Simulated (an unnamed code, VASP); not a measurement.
# TaV2 (TaV2 in the C11b ordering): VASP beside the unnamed code

Wanted: the spread between two codes on one cell, functional and k mesh. The cell is generated by rule, not measured, and may not be a known phase. The cell is taken from a series of runs on this material, whose earlier steps may have relaxed, scaled, displaced or heated it; both programs get it as it stands.

Main program and level: unnamed code; plane waves, with VASP 6.6.1 beside it; PBEsol.

The structure was built from a prototype and need not be the compound's stable phase.

**1. The structure**

Symmetry: I4/mmm, No. 139, tetragonal system. Conventional cell: a = 3.051 Å, b = 3.051 Å, c = 9.390 Å, α = 90.00°, β = 90.00°, γ = 90.00°. Nearest to Ta lie 10 V at 2.73 to 3.02 Å and 4 Ta at 3.05 Å. Nearest to V lie 8 V at 2.54 to 3.05 Å and 5 Ta at 2.73 to 3.02 Å. Farther neighbours are not listed.

Coordinates:

```xyz
3
Lattice="3.0506 0.0000 0.0000 0.0000 3.0506 0.0000 1.5253 1.5253 4.6950" Properties=species:S:1:pos:R:3 pbc="T T T"
Ta    0.0000    0.0000    0.0000
V     3.0506    3.0506    3.0183
V     1.5253    1.5253    1.6767
```

**2. VASP: relaxation of cell and atoms, PBEsol**

The relaxed volume is the usual yardstick between codes: in a stiff, nearly cubic crystal its relative difference is about their pressure difference at one cell divided by the bulk modulus.

Lines of VASP's logs that name or quote its potential files are left out.

Contents of INCAR:

```
SYSTEM = TaV2
ALGO = Fast
EDIFF = 1E-6
EDIFFG = -0.005
ENCUT = 600
GGA = PS
IBRION = 2
ISIF = 3
ISMEAR = 0
LASPH = .TRUE.
LCHARG = .FALSE.
LREAL = .FALSE.
LWAVE = .FALSE.
NELM = 60
NSW = 100
PREC = Accurate
SIGMA = 0.1
```

Contents of POSCAR:

```
TaV2
1.0
    3.0505999876      0.0000000000     -0.0000016282
    0.0000000000      3.0505999876     -0.0000016282
    1.5253024996      1.5253024996      4.6949693226
Ta V
1 2
Direct
    0.0000000000      0.0000000000      0.0000000000
    0.6785648947      0.6785648947      0.6428702107
    0.3214351053      0.3214351053      0.3571297893
```

Contents of KPOINTS:

```
k-points
0
G
  10 10 10
  0 0 0
```

Potentials, in the order of the species: Ta_pv and V_sv (PBE family, release 64).

Launch:

```console
mpirun -np 1 vasp_std > vasp.out
```

Numbers of over 12 decimals in the logs are rounded to 6 here.

What it wrote:

```text
[banner, memory and clock lines left out]
POSCAR found type information on POSCAR TaV
 POSCAR found :  2 types and       3 ions
|                                                                             |
|                                                                             |
|     You enforced a specific xc type in the INCAR file but a different       |
|     [... a line on the potential file left out ...]
|     I HOPE YOU KNOW WHAT YOU ARE DOING!                                     |
|                                                                             |

 LDA part: xc-table for (Slater+PW92), standard interpolation
 POSCAR, INCAR and KPOINTS ok, starting setup
 FFT: planning ... GRIDC
 FFT: planning ... GRID_SOFT
 FFT: planning ... GRID
 WAVECAR not read
 entering main loop
N       E                     dE             d eps       ncg     rms          rms(c)
DAV:   1     0.512086112356E+03    0.51209E+03   -0.23838E+04  4504   0.207E+03
DAV:   2    -0.107036843082E+02   -0.52279E+03   -0.51895E+03  4536   0.633E+02
DAV:   3    -0.349634927312E+02   -0.24260E+02   -0.23516E+02  6292   0.137E+02
DAV:   4    -0.354361895453E+02   -0.47270E+00   -0.47018E+00  5574   0.178E+01
DAV:   5    -0.354462795029E+02   -0.10090E-01   -0.10085E-01  5852   0.228E+00    0.319E+01
RMM:   6    -0.331827486626E+02    0.22635E+01   -0.27790E+01  4657   0.426E+01    0.850E+00
RMM:   7    -0.319328907156E+02    0.12499E+01   -0.48628E+00  4495   0.195E+01    0.765E+00
RMM:   8    -0.317591689506E+02    0.17372E+00   -0.13727E+00  4663   0.886E+00    0.107E+00
RMM:   9    -0.317704503587E+02   -0.11281E-01   -0.36969E-01  4987   0.325E+00    0.994E-01
RMM:  10    -0.317692748696E+02    0.11755E-02   -0.81891E-02  5240   0.145E+00    0.439E-01
RMM:  11    -0.317714561489E+02   -0.21813E-02   -0.24154E-02  4555   0.138E+00    0.653E-01
RMM:  12    -0.317700633825E+02    0.13928E-02   -0.10227E-02  4825   0.683E-01    0.858E-02
RMM:  13    -0.317703666690E+02   -0.30329E-03   -0.38288E-03  5202   0.252E-01    0.461E-02
RMM:  14    -0.317703971375E+02   -0.30469E-04   -0.48670E-04  5416   0.106E-01    0.353E-02
RMM:  15    -0.317703933694E+02    0.37681E-05   -0.11634E-04  4590   0.423E-02    0.354E-02
RMM:  16    -0.317703807403E+02    0.12629E-04   -0.51581E-05  4605   0.572E-02    0.176E-02
RMM:  17    -0.317703820246E+02   -0.12844E-05   -0.46607E-05  4324   0.294E-02    0.101E-02
RMM:  18    -0.317703822101E+02   -0.18548E-06   -0.58626E-06  3536   0.102E-02
   1 F= -.31770382E+02 E0= -.31760767E+02  d E =-.317704E+02
[...]
2 F= -.31771011E+02 E0= -.31761311E+02  d E =-.628762E-03
[...]
3 F= -.31771072E+02 E0= -.31761333E+02  d E =-.690018E-03
       N       E                     dE             d eps       ncg     rms          rms(c)
DAV:   1    -0.317752509392E+02   -0.41786E-02   -0.23026E-01  4898   0.777E+00    0.639E-01
RMM:   2    -0.317737174967E+02    0.15334E-02   -0.45618E-02  4779   0.190E+00    0.333E-01
RMM:   3    -0.317714998170E+02    0.22177E-02   -0.60624E-03  4489   0.804E-01    0.120E-01
RMM:   4    -0.317714360681E+02    0.63749E-04   -0.26807E-03  4908   0.372E-01    0.714E-02
RMM:   5    -0.317713949086E+02    0.41159E-04   -0.39354E-04  4836   0.168E-01    0.382E-02
RMM:   6    -0.317714036180E+02   -0.87094E-05   -0.17293E-04  5449   0.782E-02    0.170E-02
RMM:   7    -0.317714006022E+02    0.30158E-05   -0.46397E-05  4608   0.491E-02    0.951E-03
RMM:   8    -0.317714006031E+02   -0.82946E-09   -0.96862E-06  3782   0.244E-02
   4 F= -.31771401E+02 E0= -.31761632E+02  d E =-.328375E-03
[... lines that VASP prints between these steps are left out, but for these:]
 reached required accuracy - stopping structural energy minimisation
```

Hardware: 1 MPI rank of an x86-64 processor (model not recorded), shared host.

Parts of OUTCAR (step 2):

```text
 ion  position               nearest neighbor table
   1  0.000  0.000  0.000-   2 2.73   3 2.73   2 2.73   2 2.73   3 2.73   3 2.73   2 2.73   3 2.73
                             3 3.02   2 3.02
   2  0.679  0.679  0.643-   3 2.54   3 2.54   3 2.54   3 2.54   1 2.73   1 2.73   1 2.73   1 2.73
                             1 3.02
   3  0.321  0.321  0.357-   2 2.54   2 2.54   2 2.54   2 2.54   1 2.73   1 2.73   1 2.73   1 2.73
                             1 3.02

----------------------------------------------------------------------------------------

  volume of cell :      43.6922

  direct lattice vectors                    reciprocal lattice vectors
     3.050599988  0.000000000 -0.000001628     0.327804311 -0.000000057 -0.106497107
     0.000000000  3.050599988 -0.000001628    -0.000000057  0.327804311 -0.106497107
     1.525302500  1.525302500  4.694969323     0.000000114  0.000000114  0.212993863

 Following reciprocal coordinates:
            Coordinates               Weight
  0.000000  0.000000  0.000000      1.000000
  0.100000  0.000000  0.000000      8.000000
  0.200000  0.000000  0.000000      8.000000
  0.300000  0.000000  0.000000      8.000000
  0.400000 -0.000000  0.000000      8.000000
  0.500000  0.000000 -0.000000      4.000000
  0.100000  0.100000  0.000000      8.000000
  0.200000  0.100000  0.000000     16.000000
  0.300000  0.100000 -0.000000     16.000000
  0.400000  0.100000  0.000000     16.000000
  0.500000  0.100000  0.000000     16.000000
 -0.400000  0.100000 -0.000000     16.000000
 -0.300000  0.100000 -0.000000     16.000000
 -0.200000  0.100000 -0.000000     16.000000
 -0.100000  0.100000  0.000000      4.000000
  0.200000  0.200000  0.000000      8.000000
  0.300000  0.200000  0.000000     16.000000
  0.400000  0.200000  0.000000     16.000000
  0.500000  0.200000  0.000000     16.000000
[...]
16       6.3136      2.00000
     17       8.4929      0.00026
     18       8.5014      0.00016
     19       8.8835      0.00000
     20       9.2334      0.00000
     21       9.3848      0.00000
     22      10.0950      0.00000

 k-point    16 :       0.2000    0.2000    0.0000
  band No.  band energies     occupation
      1     -55.0592      2.00000
      2     -54.9220      2.00000
      3     -29.2078      2.00000
      4     -29.1858      2.00000
      5     -29.1399      2.00000
      6     -28.8229      2.00000
      7     -28.7696      2.00000
      8     -28.7279      2.00000
      9     -25.3084      2.00000
     10     -25.2936      2.00000
     11     -25.2888      2.00000
     12       2.8531      2.00000
     13       5.6172      2.00000
     14       6.1101      2.00000
     15       6.1441      2.00000
     16       6.8598      2.00000
     17       7.8152      2.00000
     18       7.8730      2.00000
     19       8.0325      1.99573
     20       8.3676      0.05983
     21      10.3912      0.00000
     22      10.4494      0.00000

 k-point    17 :       0.3000    0.2000    0.0000
  band No.  band energies     occupation
      1     -55.0364      2.00000
      2     -54.9371      2.00000
      3     -29.2439      2.00000
      4     -29.2275      2.00000
      5     -29.1000      2.00000
      6     -28.8715      2.00000
      7     -28.7482      2.00000
      8     -28.7344      2.00000
      9     -25.4218      2.00000
     10     -25.2947      2.00000
     11     -25.2830      2.00000
     12       3.7871      2.00000
     13       5.4779      2.00000
     14       6.1338      2.00000
     15       6.4523      2.00000
     16       6.9665      2.00000
     17       7.5547      2.00000
     18       7.6540      2.00000
     19       7.8678      2.00000
     20       8.1051      1.93282
     21      10.2964      0.00000
     22      10.7225      0.00000

 k-point    18 :       0.4000    0.2000    0.0000
  band No.  band energies     occupation
      1     -55.0094      2.00000
      2     -54.9578      2.00000
      3     -29.2828      2.00000
      4     -29.2592      2.00000
      5     -29.0486      2.00000
      6     -28.9137      2.00000
      7     -28.7437      2.00000
      8     -28.7357      2.00000
      9     -25.5224      2.00000
     10     -25.2857      2.00000
     11     -25.2761      2.00000
     12       4.6831      2.00000
     13       5.2486      2.00000
     14       5.8434      2.00000
     15       6.7379      2.00000
     16       6.9109      2.00000
     17       7.2843      2.00000
     18       7.6279      2.00000
     19       7.9852      1.99958
     20       8.5495      0.00001
     21       9.9956      0.00000
     22      10.5279      0.00000

 [... further k-points ...]

------------------------ aborting loop because EDIFF is reached ----------------------------------------

  FORCE on cell =-STRESS in cart. coord.  units (eV):
  Direction    XX          YY          ZZ          XY          YZ          ZX
  --------------------------------------------------------------------------------------
  augment   168.29888   168.29888   168.06102     0.00016     0.00014     0.00014
  -------------------------------------------------------------------------------------
  Total       -0.0009107     -0.0009107     -0.0078663     -0.0000000     -0.0000000     -0.0000000
  in kB       -0.0333857     -0.0333857     -0.2883680     -0.0000000     -0.0000001     -0.0000001
  external PRESSURE =      -0.1183798 kB  Pullay stress =       0.0000000 kB

 VOLUME and BASIS-vectors are now :
 -----------------------------------------------------------------------------
  energy-cutoff  :      600.00
  volume of cell :       43.71
      direct lattice vectors                 reciprocal lattice vectors
     3.057312414  0.000000000 -0.000001632     0.327084606 -0.000000057 -0.106934092
     0.000000000  3.057312414 -0.000001632    -0.000000057  0.327084606 -0.106934092
     1.528658703  1.528658703  4.675783290     0.000000114  0.000000114  0.213867835

 POSITION                                       TOTAL-FORCE (eV/Angst)
 -----------------------------------------------------------------------------------
      3.05731      3.05731     -0.00000        -0.000000     -0.000000      0.000000
      3.05731      3.05731      3.01344        -0.000000     -0.000000     -0.003287
      1.52866      1.52866      1.66234         0.000000      0.000000      0.003287
 -----------------------------------------------------------------------------------
    total drift:                               -0.000000     -0.000000     -0.000000

  FREE ENERGIE OF THE ION-ELECTRON SYSTEM (eV)
  ---------------------------------------------------
  free  energy   TOTEN  =       -31.7714006031 eV

  energy  without entropy=      -31.7518643396  energy(sigma->0) =      -31.76163247

 reached required accuracy - stopping structural energy minimisation

[... 6 further parts left out ...]
```

(Part 1 of 2 ends here.)

[Lines on the potential files, build, host, timing and source positions are cut from VASP's logs without a mark.]

[Logs are printed without paths, hosts, clocks, repeated set-up lines and the standing remarks that a program may print on its own settings, such as how far it seeks lower states.]

[Hosts, paths, dates, database ids (printed as entryN), source tags and the programs' standing remarks are cut or masked in the printed files.]

[VASP runs that did not converge can be left out without a line of their own.]
